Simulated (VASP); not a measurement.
# YP in VASP: further runs, part 3 of 3

VASP 6.6.1.

## 4. Single point, PBE (shear xy strain +2.5%)

The input, INCAR:

```
PREC     = Accurate       # precision mode
ENCUT    = 500            # plane-wave cutoff, eV
EDIFF    = 1E-6           # SCF threshold, eV
ISMEAR   = -1             # smearing method
SIGMA    = 0.02           # smearing width, eV
LREAL    = F              # projectors in reciprocal space
LASPH    = T              # aspherical terms in the spheres
NELM     = 120            # most SCF steps
ALGO     = Normal         # electronic algorithm
ISIF     = 2              # what is computed and relaxed
LWAVE    = F              # write WAVECAR
LCHARG   = T              # write CHGCAR
GGA      = PE             # functional
LELF     = T              # ELF
LVHAR    = T            
NBANDS   = 15             # bands
GGA_COMPAT= F
```

The input, KPOINTS:

```
Automatic mesh
0
Gamma
  8 8 8
```

The input, POSCAR:

```
YP
1.0
    0.0393111949      3.1448955956      3.1448955956
    3.1448955956      0.0393111949      3.1448955956
    3.1842067905      3.1842067905      0.0000000000
Y P
1 1
Direct
    0.0025012234      0.0025012234     -0.0025012234
    0.2474987766      0.2474987766      0.2525012234
```

Potentials or basis: VASP PAW PBE potentials, release 64 (Y_sv, P).

Started as:

```bash
$ cat potpaw_PBE.64/Y_sv/POTCAR potpaw_PBE.64/P/POTCAR > POTCAR
$ mpirun -np 1 vasp_std > vasp.out
```

OUTCAR:

```text
PREC = Accurate
   ENCUT = 500
   EDIFF = 1E-6
   ISMEAR = -1
   LREAL = F
   LASPH = T
   NELM = 120
   ISIF = 2
   GGA = PE

 ion  position               nearest neighbor table
   1  0.003  0.003  0.997-   2 2.72   2 2.72   2 2.73   2 2.73
   2  0.247  0.247  0.253-   1 2.72   1 2.72   1 2.73   1 2.73

  LATTYP: Found a body centered orthorhombic cell.
 ALAT       =     4.3919595786
 B/A-ratio  =     1.0253164557
 C/A-ratio  =     1.4321149999

  Lattice vectors:

 A1 = (   3.1448955956,   0.0393111949,  -3.1448955956)
 A2 = (  -3.1448955956,  -0.0393111949,  -3.1448955956)
 A3 = (   0.0393111949,   3.1448955956,   3.1448955956)

Analysis of symmetry for initial positions (statically):
=====================================================================
 Subroutine PRICEL returns:
 Original cell was already a primitive cell.

 Routine SETGRP: Setting up the symmetry group for a
 body centered orthorhombic supercell.

 Subroutine GETGRP returns: Found  4 space group operations
 (whereof  4 operations were pure point group operations)
 out of a pool of  8 trial point group operations.

The static configuration has the point symmetry C_2v.

Analysis of symmetry for dynamics (positions and initial velocities):
=====================================================================
 Subroutine PRICEL returns:
 Original cell was already a primitive cell.

 Routine SETGRP: Setting up the symmetry group for a
 body centered orthorhombic supercell.

 Subroutine GETGRP returns: Found  4 space group operations
 (whereof  4 operations were pure point group operations)
 out of a pool of  8 trial point group operations.

The dynamic configuration has the point symmetry C_2v.

 Subroutine INISYM returns: Found  4 space group operations
 (whereof  4 operations are pure point group operations),
 and found     1 'primitive' translations

[... 118 lines left out ...]
   LORBIT       =      0    0 simple, 1 ext, 2 COOP (PROOUT), +10 PAW based schemes
   GGA     = PE    functional components
   LHFCALC =     F    Hartree Fock is set to
   AEXX    =    0.0000 exact exchange contribution
   IVDW    =     0    specifies the selected vdW correction
   LEPSILON=     F    determine dielectric tensor
   LRPA    =     F    only Hartree local field effects (RPA)
 non-spin polarized calculation
  energy-cutoff  :      500.00
  volume of cell :       62.20
 maximum number of plane-waves:      1592
   NGX = 17   NGY = 17   NGZ = 17

 number of electron      16.0000000 magnetization

 Free energy of the ion-electron system (eV)
  ---------------------------------------------------
  ext. energy  EPLUGINS =         0.00000000
  ---------------------------------------------------
  free energy    TOTEN  =       -14.03899865 eV

  energy without entropy =      -14.03899865  energy(sigma->0) =      -14.03899865

 E-fermi :   1.9615     XC(G=0):  -8.4964

 val. band max:        1.5042056205   @ k =   0.5000   0.5000   0.0000
 cond. band min:       3.0829697878   @ k =   0.5000   0.5000   0.0000
 fundamental gap:      1.5787641673
 Fermi energy:         1.9615259266

 k-point     1 :       0.0000    0.0000    0.0000
  band No.  band energies     occupation
      1     -40.1658      2.00000
      2     -20.1377      2.00000
      3     -20.1373      2.00000
      4     -20.1367      2.00000
      5      -7.1089      2.00000
      6       0.5726      2.00000
      7       0.6299      2.00000
      8       0.6927      2.00000
      9       4.4110      0.00000
     10       4.8400      0.00000
     11       4.8458      0.00000
     12       8.2879      0.00000
     13       8.3633      0.00000
     14       8.4474      0.00000
[... 401 lines left out ...]
      2     -20.1773      2.00000
      3     -20.1472      2.00000
      4     -20.1449      2.00000
      5      -6.8067      2.00000
      6       0.0192      2.00000
      7       0.7867      2.00000
      8       0.8361      2.00000
      9       4.1704      0.00000
     10       5.0671      0.00000
     11       5.9300      0.00000
     12       7.4288      0.00000
     13       7.8645      0.00000
     14       8.3654      0.00000
     15       9.3545      0.00000

 [... further k-points ...]

------------------------ aborting loop because EDIFF is reached ----------------------------------------

  FORCE on cell =-STRESS in cart. coord.  units (eV):
  Direction    XX          YY          ZZ          XY          YZ          ZX
  --------------------------------------------------------------------------------------
  -------------------------------------------------------------------------------------
  Total       -0.0217927     -0.0217927     -0.0358578     -0.1375020      0.0000000      0.0000000
  in kB       -0.5613596     -0.5613596     -0.9236616     -3.5419201      0.0000000      0.0000000
  external PRESSURE =      -0.6821270 kB  Pullay stress =       0.0000000 kB

 VOLUME and BASIS-vectors are now :
 -----------------------------------------------------------------------------
  energy-cutoff  :      500.00
  volume of cell :       62.20
      direct lattice vectors                 reciprocal lattice vectors
     0.039311195  3.144895596  3.144895596    -0.161000293  0.161000293  0.158987790
     3.144895596  0.039311195  3.144895596     0.161000293 -0.161000293  0.158987790
     3.184206791  3.184206791  0.000000000     0.157024978  0.157024978 -0.158987790

 POSITION                                       TOTAL-FORCE (eV/Angst)
 -----------------------------------------------------------------------------------
      3.18421      3.18421      0.01573        -0.000000     -0.000000      0.004279
      1.59210      1.59210      1.55672         0.000000      0.000000     -0.004279
 -----------------------------------------------------------------------------------
    total drift:                               -0.000001     -0.000001      0.000041

  FREE ENERGIE OF THE ION-ELECTRON SYSTEM (eV)
  ---------------------------------------------------
  free  energy   TOTEN  =       -14.0389986529 eV

  energy  without entropy=      -14.0389986529  energy(sigma->0) =      -14.03899865
```

OSZICAR:

```text
N       E                     dE             d eps       ncg     rms          rms(c)
DAV:   1     0.466747705372E+02    0.46675E+02   -0.71402E+03  2850   0.928E+02
DAV:   2    -0.124575555541E+02   -0.59132E+02   -0.54441E+02  3766   0.183E+02
DAV:   3    -0.156637683061E+02   -0.32062E+01   -0.31761E+01  4414   0.318E+01
DAV:   4    -0.157673477072E+02   -0.10358E+00   -0.10355E+00  3808   0.594E+00
DAV:   5    -0.157689232718E+02   -0.15756E-02   -0.15755E-02  4288   0.662E-01    0.249E+01
DAV:   6    -0.140740839948E+02    0.16948E+01   -0.28228E+00  3158   0.842E+00    0.193E+01
DAV:   7    -0.140407893010E+02    0.33295E-01   -0.76205E-01  4277   0.448E+00    0.849E+00
DAV:   8    -0.140436704618E+02   -0.28812E-02   -0.15426E-01  3473   0.219E+00    0.374E-01
DAV:   9    -0.140390110687E+02    0.46594E-02   -0.21203E-02  3260   0.816E-01    0.236E-01
DAV:  10    -0.140388894385E+02    0.12163E-03   -0.13920E-03  3823   0.284E-01    0.215E-01
DAV:  11    -0.140389826016E+02   -0.93163E-04   -0.32148E-04  3680   0.129E-01    0.834E-02
DAV:  12    -0.140389895788E+02   -0.69772E-05   -0.21856E-05  3781   0.360E-02    0.186E-02
DAV:  13    -0.140389982421E+02   -0.86633E-05   -0.12053E-05  3361   0.189E-02    0.543E-03
DAV:  14    -0.140389986529E+02   -0.41082E-06   -0.75121E-07  3723   0.525E-03
   1 F= -.14038999E+02 E0= -.14038999E+02  d E =-.385898E-12
```

stdout:

```text
POSCAR found type information on POSCAR Y P
 POSCAR found :  2 types and       2 ions
 scaLAPACK will be used
 LDA part: xc-table for (Slater+PW92), standard interpolation
 POSCAR, INCAR and KPOINTS ok, starting setup
 FFT: planning ... GRIDC
 FFT: planning ... GRID_SOFT
 FFT: planning ... GRID
 WAVECAR not read
 entering main loop
```

It took 40 s on 1 thread of Intel Xeon Platinum 8488C (Sapphire Rapids), shared host; peak memory 0.26 GiB.

What came out:

```
Free energy            : -14.0390 eV
Pressure               : -0.1 GPa
Largest force          : 0.004 eV/Å
Band gap on the k mesh : 1.58 eV
```

Forces on the atoms (eV/Å):
```
Y    0.000  0.000  0.004
P    0.000  0.000 -0.004
```

Levels at points of the mesh, in eV from the valence-band top:
| k point | band 6 | band 7 | band 8 | band 9 | band 10 | band 11 |
| --- | --- | --- | --- | --- | --- | --- |
| (0.00, 0.00, 0.00) | -0.93 | -0.87 | -0.81 | 2.91 | 3.34 | 3.34 |
| (0.50, 0.00, 0.00) | -1.71 | -0.60 | -0.58 | 3.51 | 3.68 | 3.84 |
| (0.50, 0.50, 0.00) | -2.06 | -0.12 | 0.00 | 1.58 | 3.42 | 4.47 |
| (0.00, 0.00, 0.50) | -1.77 | -0.55 | -0.52 | 3.46 | 3.67 | 3.80 |
| (0.50, 0.00, 0.50) | -2.06 | -0.06 | -0.06 | 1.58 | 3.42 | 4.45 |

Caveat: the cell differs from its parent crystal (shear xy strain +2.5%); the structure was generated, so it needn't be the stable form of YP. A k mesh can miss the band edges.

## 5. The runs side by side

| cell | gap on the mesh (eV) | pressure (GPa) |
| --- | --- | --- |
| a = 4.474, b = 4.474, c = 4.359 Å, angles 60.9, 60.9, 58.3°, 2 atoms, epitaxial xy strain -2.0% | 1.43 | 0.4 |
| a = 4.522 Å, angles 58.9°, 2 atoms, strain along [111] +2.5% | 1.63 | -1.4 |
| a = 4.448, b = 4.448, c = 4.503 Å, angles 59.6, 59.6, 59.2°, 2 atoms, shear xy strain +2.5% | 1.58 | -0.1 |

Alike in all rows: task single point; level PBE; potentials or basis VASP PAW PBE potentials, release 64 (Y_sv, P); no spin polarisation; k mesh 8 × 8 × 8; cutoff (eV) 500; smearing fermi-dirac 0.02 eV.

Caveats: the structure was generated, so it needn't be the stable form of YP.

Absolute energies hang on the potentials; compare differences alone.
